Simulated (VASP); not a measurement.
Method: LDA (Ceperley-Alder, Perdew-Zunger), VASP's LDA PAW potentials (set 64) (plane waves; VASP).

The input files of a VASP run:

**POSCAR**
```
Li2S
1.0
  0.0000000000   2.7838676785   2.7838676785
  2.7838676785   0.0000000000   2.7838676785
  2.7838676785   2.7838676785   0.0000000000
Li S
2 1
Direct
  0.2500000000   0.2500000000   0.2500000000
  0.7500000000   0.7500000000   0.7500000000
  0.0000000000   0.0000000000   0.0000000000
```

File KPOINTS:
```
Automatic mesh
0
Gamma
9 9 9
0 0 0
```

### INCAR
```
LASPH = T
LOPTICS = T
EDIFF = 1E-7   # SCF stop (eV)
NEDOS = 1001
CSHIFT = 0.1
LCHARG = F
LWAVE = F
ENCUT = 520   # plane-wave cut-off (eV)
SYSTEM = Li2S
ALGO = Normal
LREAL = F   # projection in real space or not
ISMEAR = 0
PREC = Accurate
NELM = 100
NBANDS = 30
SIGMA = 0.01
```

POTCAR, in this order: Li_sv S (LDA.64 set). Program: vasp_std.

Problem. What will the output report for the number of irreducible k-points (NKPTS), largest plane-wave count, number of space-group operations, FFT grid (NGX, NGY, NGZ)?

Solution. 
```
Property                                       Value
--------------------------------------  ------------
number of irreducible k-points (NKPTS)            35
largest plane-wave count                        1211
number of space-group operations                  48
FFT grid (NGX, NGY, NGZ)                30 × 30 × 30
```

The compound is Li2S in the antifluorite structure. It was relaxed first, which changed the volume by -8 %.
